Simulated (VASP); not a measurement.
All values below come from PBEsol GGA, VASP's PBE PAW potentials (set 64) (plane waves; VASP 6.6.1).

A VASP calculation is set up with these files.

### POSCAR
```
Li2O
2.6566670
  0.6820576309   0.3937862743   1.0000000000
 -0.6820576309   0.3937862743   1.0000000000
  0.0000000000  -0.7875721722   1.0000000000
O Li
1 2
Direct
  0.0000000000   0.0000000000   0.0000000000
  0.2500000000   0.2500000000   0.2500000000
  0.7500000000   0.7500000000   0.7500000000
```

### INCAR
```
SYSTEM = Li2O
PREC = Accurate; ENCUT = 400; LREAL = F
LASPH = T
EDIFF = 1E-6; NELM = 100; ALGO = Normal
ISMEAR = 0; SIGMA = 0.05
GGA = PS
ISIF = 2
LWAVE = F; LCHARG = F
```

**KPOINTS**
```
Automatic mesh
0
Gamma
11 11 11
0 0 0
```

POTCAR, in this order: O Li_sv (PBE.64 set). Program: vasp_std.

At this cut-off the stress carries a Pulay error, which pulls relaxed volumes low.

Task: Predict the energy per atom (σ→0), pressure, largest force, band gap (on the k-mesh).

Result: 
```yaml
energy per atom (σ→0): -4.835 eV/atom
band gap (on the k-mesh): 3.79 eV
pressure: -18.19 GPa
largest_force: 0.00120 Ha/bohr
```

OSZICAR:
```
...
DAV:   6    -0.146125718439E+02    0.15943E+01   -0.10004E+01  2972   0.183E+01    0.334E+00
DAV:   7    -0.145316862869E+02    0.80886E-01   -0.39745E-01  3210   0.462E+00    0.152E+00
DAV:   8    -0.145062558522E+02    0.25430E-01   -0.75079E-02  3064   0.332E+00    0.341E-01
DAV:   9    -0.145055872342E+02    0.66862E-03   -0.66222E-03  4232   0.721E-01    0.123E-01
DAV:  10    -0.145060828710E+02   -0.49564E-03   -0.83398E-04  3194   0.284E-01    0.107E-01
DAV:  11    -0.145059740028E+02    0.10887E-03   -0.21338E-04  3230   0.179E-01    0.878E-03
DAV:  12    -0.145059747231E+02   -0.72037E-06   -0.72726E-06  3860   0.264E-02
   1 F= -.14505975E+02 E0= -.14505975E+02  d E =-.986900E-11
```

The structure comes from a measured Li2O entry of the Crystallography Open Database, whose conditions weren't checked. The cell was not relaxed at this level. It is a rhombohedrally distorted and strongly expanded version of the cubic antifluorite structure of ordinary Li2O, hence the large negative pressure, and its energy and gap are not those of the ordinary phase. The run is one of a series of settings (GGA = PS, POTCAR O Li_sv (PBE.64 set) against the base run), some of them coarse on purpose.
